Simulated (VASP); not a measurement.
Write the native input for VASP 6.6.1 that does the following.

* Task: single point
* Functional: PBE
* Potentials or basis: VASP PAW PBE potentials, release 64 (Cl, F, Mn_pv)
* Cutoff: 520 eV
* k mesh: 8 × 8 × 4
* Occupations: fermi-dirac, width 0.1 eV
* Spin: no spin polarisation
* Dipole correction: no
* Further INCAR settings: ALGO = Fast; EDIFF = 1e-07; NBANDS = 36

The structure of MnClF lies in POSCAR:

```
MnClF
1.0
    3.9132309500      0.0000000000      0.0000000000
    0.0000000000      3.9132309500      0.0000000000
    0.0000000000      0.0000000000      6.4230941200
Cl F Mn
2 2 2
Direct
    0.2500000000      0.2500000000      0.6491000000
    0.7500000000      0.7500000000      0.3509000000
    0.7500000000      0.2500000000      0.0000000000
    0.2500000000      0.7500000000      0.0000000000
    0.2500000000      0.2500000000      0.2044500000
    0.7500000000      0.7500000000      0.7955500000
```

The cell was built by a generator and needn't be a form met in nature.

These files were run (other wordings do the same):

INCAR

```
PREC = Accurate ; ENCUT = 520
EDIFF = 1E-7 ; ISMEAR = -1
SIGMA = 0.1 ; LREAL = F
LASPH = T ; NELM = 100
ALGO = Fast ; ISIF = 2
LWAVE = F ; LCHARG = F
GGA = PE ; NBANDS = 36
```

KPOINTS

```
regular mesh
0
Gamma
  8 8 4
```

Potentials or basis: VASP PAW PBE potentials, release 64 (Cl, F, Mn_pv).

Command:

```sh
$ cat potpaw_PBE.64/Cl/POTCAR potpaw_PBE.64/F/POTCAR potpaw_PBE.64/Mn_pv/POTCAR > POTCAR
$ mpirun -np 1 vasp_std > vasp.out
```

Results of the run:

```
Pressure               : -12.3 GPa
Largest force          : 0.419 eV/Å
Band gap on the k mesh : none (metal or under the smearing width)
```

Caveat: the run has no spin polarisation; semilocal functionals often make such compounds metallic where correlation or magnetic order opens a gap, which also shifts bond lengths.

It took 3.1 min on 1 thread of AMD EPYC 7R13 Processor (Zen 3), on a shared host, peak memory 0.25 GiB.
